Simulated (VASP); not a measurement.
VASP runs on LiBr (rock salt) share one base input (PBE GGA, plane waves, VASP's PBE PAW potentials (set 64)) and change the settings named in each case.

INCAR:
```
SYSTEM=LiBr
PREC=Accurate; ENCUT=520; LREAL=.False.
LASPH=.True.
EDIFF=1E-6; NELM=100; ALGO=Normal
LMAXMIX=4
ISMEAR=0; SIGMA=0.05
GGA=PE
ISIF=2
LWAVE=.False.; LCHARG=.False.
```

KPOINTS:
```
K-points
0
Gamma
  7 7 7
```

POSCAR:
```
LiBr
1
    0.0000000000     2.8050000000     2.8050000000
    2.8050000000     0.0000000000     2.8050000000
    2.8050000000     2.8050000000     0.0000000000
Li Br
1 1
Direct
  0.0000000000   0.0000000000   0.0000000000
  0.5000000000   0.5000000000   0.5000000000
```

POTCAR, in this order: Li_sv Br (PBE.64 set). Program: vasp_std.

```csv
change,E(σ→0) (eV/atom),pressure (GPa),gap on the mesh (eV),irreducible k-points
base run,-3.3176,-1.25,4.71,20
KPOINTS 3×3×3 Monkhorst-Pack mesh,-3.2869,-0.61,4.69,4
KPOINTS 5×5×5 Monkhorst-Pack mesh,-3.3170,-1.23,4.70,10
KPOINTS 7×7×7 Monkhorst-Pack mesh,-3.3176,-1.25,4.71,20
KPOINTS 9×9×9 Monkhorst-Pack mesh,-3.3176,-1.25,4.71,35
```

The compound is LiBr in the rock salt structure. The cell was not relaxed at this level.
